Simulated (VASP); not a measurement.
Method: PBE GGA, VASP's PBE PAW potentials (set 64) (plane waves; VASP).

The input files of a VASP run:

### KPOINTS
```
Automatic mesh
0
Gamma
1 1 1
0 0 0
```

**INCAR**
```
SYSTEM  =  GeSi62
PREC  =  Normal; ENCUT  =  400; LREAL  =  Auto
LASPH  =  .TRUE.; ISYM  =  0; NELECT  =  253.0
EDIFF  =  1E-5; NELM  =  100; NELMIN  =  4
ALGO  =  Fast; LMAXMIX  =  4
ISMEAR  =  0; SIGMA  =  0.05
GGA  =  PE
ISPIN  =  2; MAGMOM  =  63*0.0476; NUPDOWN  =  3
IBRION  =  2; NSW  =  70; ISIF  =  2
EDIFFG  =  -0.03
LWAVE  =  .TRUE.; LCHARG  =  .FALSE.; LORBIT  =  10
```

### POSCAR
```
GeSi62
1.0
 10.9370747000   0.0000000000   0.0000000000
  0.0000000000  10.9370747000   0.0000000000
  0.0000000000   0.0000000000  10.9370747000
Si Ge
62 1
Cartesian
  5.4685373500   0.0000000000   0.0000000000
  6.8356716875   1.3671343375   1.3671343375
  8.2028060250   2.7342686750   0.0000000000
  9.5699403625   4.1014030125   1.3671343375
  8.2028060250   0.0000000000   2.7342686750
  9.5699403625   1.3671343375   4.1014030125
  0.0000000000   0.0000000000   0.0000000000
  1.3671343375   1.3671343375   1.3671343375
  2.7342686750   2.7342686750   0.0000000000
  4.1014030125   4.1014030125   1.3671343375
  5.4685373500   5.4685373500   0.0000000000
  6.8356716875   6.8356716875   1.3671343375
  8.2028060250   8.2028060250   0.0000000000
  9.5699403625   9.5699403625   1.3671343375
  2.7342686750   0.0000000000   2.7342686750
  4.1014030125   1.3671343375   4.1014030125
  5.5051218649   2.6865611552   2.7131273096
  8.2319095808   5.4642172055   2.6846252929
  9.5699403625   6.8356716875   4.1014030125
  5.4685373500   0.0000000000   5.4685373500
  6.8356716875   1.3671343375   6.8356716875
  8.1539719865   2.6936374425   5.4971596745
  9.5699403625   4.1014030125   6.8356716875
  8.2028060250   0.0000000000   8.2028060250
  9.5699403625   1.3671343375   9.5699403625
  0.0000000000   5.4685373500   0.0000000000
  1.3671343375   6.8356716875   1.3671343375
  2.7342686750   8.2028060250   0.0000000000
  4.1014030125   9.5699403625   1.3671343375
  0.0000000000   2.7342686750   2.7342686750
  1.3671343375   4.1014030125   4.1014030125
  2.7342686750   5.4685373500   2.7342686750
  4.1014030125   6.8356716875   4.1014030125
  5.4685373500   8.2028060250   2.7342686750
  6.8356716875   9.5699403625   4.1014030125
  0.0000000000   0.0000000000   5.4685373500
  1.3671343375   1.3671343375   6.8356716875
  2.7342686750   2.7342686750   5.4685373500
  4.1014030125   4.1014030125   6.8356716875
  6.8356716875   6.8356716875   6.8356716875
  8.2028060250   8.2028060250   5.4685373500
  9.5699403625   9.5699403625   6.8356716875
  2.7342686750   0.0000000000   8.2028060250
  4.1014030125   1.3671343375   9.5699403625
  5.4685373500   2.7342686750   8.2028060250
  6.8356716875   4.1014030125   9.5699403625
  8.2028060250   5.4685373500   8.2028060250
  9.5699403625   6.8356716875   9.5699403625
  0.0000000000   8.2028060250   2.7342686750
  1.3671343375   9.5699403625   4.1014030125
  0.0000000000   5.4685373500   5.4685373500
  1.3671343375   6.8356716875   6.8356716875
  2.7342686750   8.2028060250   5.4685373500
  4.1014030125   9.5699403625   6.8356716875
  0.0000000000   2.7342686750   8.2028060250
  1.3671343375   4.1014030125   9.5699403625
  2.7342686750   5.4685373500   8.2028060250
  4.1014030125   6.8356716875   9.5699403625
  5.4685373500   8.2028060250   8.2028060250
  6.8356716875   9.5699403625   9.5699403625
  0.0000000000   8.2028060250   8.2028060250
  1.3671343375   9.5699403625   9.5699403625
  5.4467397601   5.4890115538   5.4437430017
```

POTCAR, in this order: Si Ge (PBE.64 set). Program: vasp_gam.

The cell is charged, with a uniform compensating background. The supercell is sampled at Γ alone, which is coarse: total energies, pressure and levels can be off, energies of defects by several tenths of an eV.

### Question
Predict the energy per atom (σ→0).

### Answer

The energy per atom (σ→0) comes out as -5.166 eV/atom for the high-spin state that NUPDOWN = 3 imposes. The moment is held fixed, so this run doesn't show whether a lower-spin state lies lower in energy.

OSZICAR:
```
...
  16 F= -.32545359E+03 E0= -.32545354E+03  d E =-.664001E-03  mag=     3.0000
       N       E                     dE             d eps       ncg     rms          rms(c)
DAV:   1    -0.325453482275E+03    0.10085E-03   -0.15040E-01   656   0.691E-01    0.134E-01
RMM:   2    -0.325454174681E+03   -0.69241E-03   -0.69986E-03   640   0.167E-01    0.628E-02
RMM:   3    -0.325454310796E+03   -0.13612E-03   -0.14196E-03   656   0.777E-02    0.381E-02
RMM:   4    -0.325454329587E+03   -0.18791E-04   -0.24653E-04   663   0.354E-02    0.270E-02
RMM:   5    -0.325454331950E+03   -0.23636E-05   -0.50690E-05   486   0.152E-02
  17 F= -.32545433E+03 E0= -.32545429E+03  d E =-.141055E-02  mag=     3.0000
```

The cell is a supercell with a defect, built from Si (diamond): Ge_Si-vac_Si, charge -1.
